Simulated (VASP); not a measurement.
# RuRh (R-3m) in VASP: further runs

Runs on RuRh. Level: PBE. Tasks: single point.

All numbers are computed with VASP 6.6.1; they aren't measurements. Logs are shortened: lines on timing, memory, paths and dates and some standing lists are left out, and cuts for length are marked.

## Step 1: The cell of the first run

The structure is trigonal, space group R-3m (No. 166). The conventional cell has a = 3.354 Å, b = 3.354 Å, c = 9.828 Å, α = 90.00°, β = 90.00°, γ = 120.00°. Ru (site symmetry -3m) has 6 Rh at 2.54 Å and 6 Ru at 3.35 Å within 3.4 Å. Within 3.4 Å of Rh (site symmetry -3m) lie 6 Ru at 2.54 Å and 6 Rh at 3.35 Å.

The cell was generated, and may not be a known phase.

## Step 2: Single point, PBE, collinear spin, ferromagnetic start

Input file INCAR:

```
  ALGO = Normal
  EDIFF = 1E-6
  ENCUT = 500
  GGA = PE
  GGA_COMPAT = F
  ISIF = 2
  ISMEAR = 0
  ISPIN = 2
  LASPH = T
  LCHARG = T
  LELF = T
  LMAXMIX = 4
  LORBIT = 11
  LREAL = F
  LVHAR = T
  LWAVE = F
  MAGMOM = 1 1
  NBANDS = 26
  NELM = 200
  PREC = Accurate
  SIGMA = 0.1
```

Input file KPOINTS:

```
k-points
0
Gamma
  6 6 6
```

Input file POSCAR:

```
RuRh
1.0
    1.6769010619      0.9681592795      3.2761624147
   -1.6769010619      0.9681592795      3.2761624147
    0.0000000000     -1.9363185589      3.2761624147
Ru Rh
1 1
Direct
    0.0000000000      0.0000000000      0.0000000000
    0.5000000000      0.5000000000      0.5000000000
```

Potentials or basis: VASP PAW PBE potentials, release 64 (Ru_pv, Rh_pv).

Command:

```sh
$ cat potpaw_PBE.64/Ru_pv/POTCAR potpaw_PBE.64/Rh_pv/POTCAR > POTCAR
$ mpirun -np 1 vasp_std > vasp.out
```

OUTCAR:

```text
EDIFF = 1E-6
   ENCUT = 500
   GGA = PE
   ISIF = 2
   ISMEAR = 0
   ISPIN = 2
   LASPH = T
   LORBIT = 11
   LREAL = F
   NELM = 200
   PREC = Accurate

 ion  position               nearest neighbor table
   1  0.000  0.000  0.000-   2 2.54   2 2.54   2 2.54   2 2.54   2 2.54   2 2.54
   2  0.500  0.500  0.500-   1 2.54   1 2.54   1 2.54   1 2.54   1 2.54   1 2.54

  LATTYP: Found a trigonal (rhomboedric) cell.
 ALAT       =     3.8055971581
 COS(alpha) =     0.6116715163

  Lattice vectors:

 A1 = (   1.6769010619,   0.9681592795,   3.2761624147)
 A2 = (  -1.6769010619,   0.9681592795,   3.2761624147)
 A3 = (   0.0000000000,  -1.9363185589,   3.2761624147)

Analysis of symmetry for initial positions (statically):
=====================================================================
 Subroutine PRICEL returns:
 Original cell was already a primitive cell.

 Routine SETGRP: Setting up the symmetry group for a
 trigonal (rhombohedral) supercell.

 Subroutine GETGRP returns: Found 12 space group operations
 (whereof 12 operations were pure point group operations)
 out of a pool of 12 trial point group operations.

The static configuration has the point symmetry D_3d.

Analysis of symmetry for dynamics (positions and initial velocities):
=====================================================================
 Subroutine PRICEL returns:
 Original cell was already a primitive cell.

 Routine SETGRP: Setting up the symmetry group for a
 trigonal (rhombohedral) supercell.

 Subroutine GETGRP returns: Found 12 space group operations
 (whereof 12 operations were pure point group operations)
 out of a pool of 12 trial point group operations.

The dynamic configuration has the point symmetry D_3d.

Analysis of structural, dynamic, and magnetic symmetry:
=====================================================================
 Subroutine PRICEL returns:
 Original cell was already a primitive cell.

 Routine SETGRP: Setting up the symmetry group for a
 trigonal (rhombohedral) supercell.

 Subroutine GETGRP returns: Found 12 space group operations
 (whereof 12 operations were pure point group operations)
 out of a pool of 12 trial point group operations.

The overall configuration has the point symmetry D_3d.

 Subroutine INISYM returns: Found 12 space group operations
 (whereof 12 operations are pure point group operations),
[... 109 lines left out ...]
   EMIN   =  10.00;   EMAX   =-10.00  energy-range for DOS
   EFERMI =   0.00;   METHOD = LEGACY
   ISMEAR =     0;   SIGMA  =   0.10  broadening in eV -4-tet -1-fermi 0-gaus
   EFERMI_NEDOS =   21; number of points for ismear=-14 and -15
   IALGO  =     38    algorithm
   IMIX   =      4    mixing-type and parameters
     AMIX     =   0.40;   BMIX     =  1.00
     AMIX_MAG =   1.60;   BMIX_MAG =  1.00
  volume/ion in A,a.u.               =      15.96       107.68
  Fermi-wavevector in a.u.,A,eV,Ry     =   1.585686  2.996512 34.210490  2.514400
  Thomas-Fermi vector in A             =   2.685113
   LORBIT       =     11    0 simple, 1 ext, 2 COOP (PROOUT), +10 PAW based schemes
   GGA     = PE    functional components
   LHFCALC =     F    Hartree Fock is set to
   AEXX    =    0.0000 exact exchange contribution
   IVDW    =     0    specifies the selected vdW correction
   LEPSILON=     F    determine dielectric tensor
   LRPA    =     F    only Hartree local field effects (RPA)
 spin polarized calculation
 Gauss-broadening in eV      SIGMA  =   0.10
  energy-cutoff  :      500.00
  volume of cell :       31.91
 maximum number of plane-waves:       834
   NGX = 13   NGY = 13   NGZ = 13

 number of electron      29.0000000 magnetization      -0.0187094

 number of electron      29.0000000 magnetization       0.0000891

 Free energy of the ion-electron system (eV)
  ---------------------------------------------------
  ext. energy  EPLUGINS =         0.00000000
  ---------------------------------------------------
  free energy    TOTEN  =       -14.40510999 eV

  energy without entropy =      -14.39089379  energy(sigma->0) =      -14.39800189

 E-fermi :   9.9938     XC(G=0): -12.9831

 val. band max:        9.9736767914   @ k =   0.3333   0.0000   0.0000
 cond. band min:      10.0021785182   @ k =   0.3333   0.1667  -0.0000
 fundamental gap:      0.0285017268
 Fermi energy:         9.9938097836

 spin component 1

 k-point     1 :       0.0000    0.0000    0.0000
  band No.  band energies     occupation
      1     -36.7687      1.00000
      2     -36.6368      1.00000
      3     -36.6368      1.00000
      4     -32.5992      1.00000
      5     -32.5843      1.00000
      6     -32.5843      1.00000
[... 685 lines left out ...]
     25      29.2046      0.00000
     26      30.5553      0.00000

 [... further k-points ...]

 spin component 2

 k-point     1 :       0.0000    0.0000    0.0000
  band No.  band energies     occupation
      1     -36.7686      1.00000
      2     -36.6366      1.00000
      3     -36.6366      1.00000
      4     -32.5991      1.00000
      5     -32.5843      1.00000
      6     -32.5843      1.00000
[... 685 lines left out ...]
     25      29.2046      0.00000
     26      30.5553      0.00000

 [... further k-points ...]
[... 5 lines left out ...]
  --------------------------------------------------------------------------------------
  -------------------------------------------------------------------------------------
  Total       -0.0652856     -0.0652856     -0.0225334     -0.0000000     -0.0000000      0.0000000
  in kB       -3.2776079     -3.2776079     -1.1312678     -0.0000000     -0.0000000      0.0000000
  external PRESSURE =      -2.5621612 kB  Pullay stress =       0.0000000 kB

 VOLUME and BASIS-vectors are now :
 -----------------------------------------------------------------------------
  energy-cutoff  :      500.00
  volume of cell :       31.91
      direct lattice vectors                 reciprocal lattice vectors
     1.676901062  0.968159280  3.276162415     0.298169052  0.172147982  0.101745058
    -1.676901062  0.968159280  3.276162415    -0.298169052  0.172147982  0.101745058
     0.000000000 -1.936318559  3.276162415     0.000000000 -0.344295965  0.101745058

 POSITION                                       TOTAL-FORCE (eV/Angst)
 -----------------------------------------------------------------------------------
      0.00000      0.00000      0.00000         0.000000      0.000000     -0.000000
      0.00000      0.00000      4.91424        -0.000000      0.000000      0.000000
 -----------------------------------------------------------------------------------
    total drift:                                0.000000     -0.000000      0.000000

  FREE ENERGIE OF THE ION-ELECTRON SYSTEM (eV)
  ---------------------------------------------------
  free  energy   TOTEN  =       -14.4051099936 eV

  energy  without entropy=      -14.3908937865  energy(sigma->0) =      -14.39800189

 total charge

# of ion       s       p       d       tot
------------------------------------------
    1        0.363   6.189   6.012  12.564
    2        0.434   6.242   7.151  13.827
--------------------------------------------------
tot          0.797  12.431  13.162  26.391

 magnetization (x)

# of ion       s       p       d       tot
------------------------------------------
    1       -0.000  -0.000  -0.000  -0.000
    2       -0.000  -0.000   0.000   0.000
--------------------------------------------------
tot         -0.000  -0.000  -0.000  -0.000
```

OSZICAR:

```text
N       E                     dE             d eps       ncg     rms          rms(c)
DAV:   1     0.308248149194E+03    0.30825E+03   -0.16181E+04  3336   0.115E+03
DAV:   2    -0.770171580957E+01   -0.31595E+03   -0.30322E+03  3454   0.386E+02
DAV:   3    -0.149575968939E+02   -0.72559E+01   -0.71822E+01  4094   0.655E+01
DAV:   4    -0.150012302104E+02   -0.43633E-01   -0.43615E-01  3596   0.514E+00
DAV:   5    -0.150017718383E+02   -0.54163E-03   -0.54161E-03  3854   0.577E-01    0.132E+01
DAV:   6    -0.144015665255E+02    0.60021E+00   -0.15133E+00  3498   0.111E+01    0.472E+00
DAV:   7    -0.145051970110E+02   -0.10363E+00   -0.95545E-01  3546   0.700E+00    0.396E+00
DAV:   8    -0.143984452671E+02    0.10675E+00   -0.46947E-01  3508   0.485E+00    0.174E+00
DAV:   9    -0.144032734170E+02   -0.48281E-02   -0.21640E-02  3718   0.103E+00    0.723E-01
DAV:  10    -0.144049202519E+02   -0.16468E-02   -0.41546E-03  3886   0.364E-01    0.135E-01
DAV:  11    -0.144050896191E+02   -0.16937E-03   -0.46737E-04  3922   0.107E-01    0.506E-02
DAV:  12    -0.144051061086E+02   -0.16489E-04   -0.98891E-05  3662   0.440E-02    0.208E-02
DAV:  13    -0.144051098834E+02   -0.37748E-05   -0.38393E-06  3690   0.153E-02    0.107E-02
DAV:  14    -0.144051099936E+02   -0.11024E-06   -0.77987E-07  2142   0.581E-03
   1 F= -.14405110E+02 E0= -.14398002E+02  d E =-.142162E-01  mag=    -0.0000
```

stdout:

```text
POSCAR found type information on POSCAR RuRh
 POSCAR found :  2 types and       2 ions
 scaLAPACK will be used
 LDA part: xc-table for (Slater+PW92), standard interpolation
 POSCAR, INCAR and KPOINTS ok, starting setup
 FFT: planning ... GRIDC
 FFT: planning ... GRID_SOFT
 FFT: planning ... GRID
 WAVECAR not read
 entering main loop
```

Wall time 72 s (1 thread of Intel Xeon 8481C, shared host); peak memory 0.19 GiB.

What came out:

```
Free energy                                           : -14.4051 eV
Pressure                                              : -0.3 GPa
Net moment                                            : 0.00 μB per cell
Valence electrons inside the program's atomic spheres : Ru 12.56; Rh 13.83
```

Stress tensor (GPa, compression positive):
```
-0.33  0.00  0.00
 0.00 -0.33  0.00
 0.00  0.00 -0.11
```

Caveat: the k points lie up to 0.38 Å⁻¹ apart; an empty level that is flat over the whole mesh can mark a ghost state of the potentials, or a narrow d or f band.

## Step 3: Single point, PBE

Input file INCAR:

```
PREC = Accurate
ENCUT = 500
EDIFF = 1E-6
ISMEAR = 0
SIGMA = 0.1
LREAL = F
LASPH = T
NELM = 120
ALGO = Normal
ISIF = 2
LWAVE = F
LCHARG = F
GGA = PE
NBANDS = 22
GGA_COMPAT = F
```

Input file KPOINTS:

```
regular mesh
0
Gamma
  6 6 6
```

POSCAR is that of step 2.

Potentials or basis: VASP PAW PBE potentials, release 64 (Ru_pv, Rh_pv).

Command:

```sh
$ cat potpaw_PBE.64/Ru_pv/POTCAR potpaw_PBE.64/Rh_pv/POTCAR > POTCAR
$ mpirun -np 1 vasp_std > vasp.out
```

Wall time 21 s (1 thread of Intel Xeon (Emerald Rapids), shared host); peak memory 0.17 GiB.

Results (log left out):

```
Free energy            : -14.4051 eV
Pressure               : -0.3 GPa
Band gap on the k mesh : zero (an odd number of electrons rules out a gap without spin polarisation)
```

Stress tensor (GPa, compression positive):
```
-0.33  0.00  0.00
 0.00 -0.33  0.00
 0.00  0.00 -0.11
```

Levels at points of the mesh, in eV from the Fermi level:
```csv
k point,band 13,band 14,band 15,band 16,band 17,band 18
"(0.00, 0.00, 0.00)",0.81,0.81,0.92,2.73,2.73,7.78
"(0.50, 0.00, 0.00)",-1.90,-1.39,-1.27,-0.42,1.40,2.18
"(0.50, 0.50, 0.00)",-0.24,-0.20,-0.14,0.97,2.68,4.39
"(0.50, 0.50, 0.50)",-1.97,-1.97,-1.03,-1.03,-0.55,0.23
```

Caveat: the k points lie up to 0.38 Å⁻¹ apart, too coarse for converged energies and pressures of a metal; an empty level that is flat over the whole mesh can mark a ghost state of the potentials, or a narrow d or f band.

The gap in the log of VASP goes by the Fermi energy; the results here count the filled bands.